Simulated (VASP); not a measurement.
Given:

```yaml
crystal:
  lattice:
    - [1.84535, -3.19624, 0.00000]
    - [1.84535, 3.19624, 0.00000]
    - [0.00000, 0.00000, 5.68958]
  atoms:
    - { symbol: Tb, position: [0.33333, 0.66667, 0.25000] }
    - { symbol: Tb, position: [0.66667, 0.33333, 0.75000] }
```

Computed with revPBE GGA, VASP's PBE PAW potentials (set 64) (plane waves; VASP). Numerical set-up: 520 eV cut-off, 13×13×7 Γ-centred mesh, tetrahedra with Blöchl corrections, potentials Tb_3.

The 4f electrons are frozen in the core of the lanthanide potential, so 4f levels and their magnetism are missing. The run is not spin-polarised. Only 13 bands were computed, which leaves out part of the empty d states higher above the Fermi level.

### Question
Tabulate the total density of states (states/eV per cell) against energy (eV; zero at the valence-band maximum or, without a gap, the Fermi level), up to about 0.7 eV.

### Answer

```
E (eV) | DOS (states/eV)
    -9.95 |  0.00
    -9.39 |  0.00
    -8.83 |  0.00
    -8.27 |  0.00
    -7.71 |  0.00
    -7.15 |  0.00
    -6.59 |  0.00
    -6.03 |  0.00
    -5.47 |  0.00
    -4.91 |  0.00
    -4.35 | # 0.17
    -3.79 | ## 0.29
    -3.23 | ### 0.44
    -2.68 | #### 0.65
    -2.12 | ######## 1.18
    -1.56 | ############# 1.84
    -1.00 | ################ 2.28
    -0.44 | ############### 2.25
     0.12 | ###################### 3.24
     0.68 | ########### 1.59
```
Within 2 eV below the Fermi level the largest weight inside VASP's projection spheres is Tb d, then Tb p.

The compound is Tb in the hcp structure. It was relaxed first, which changed the volume by +5 %.
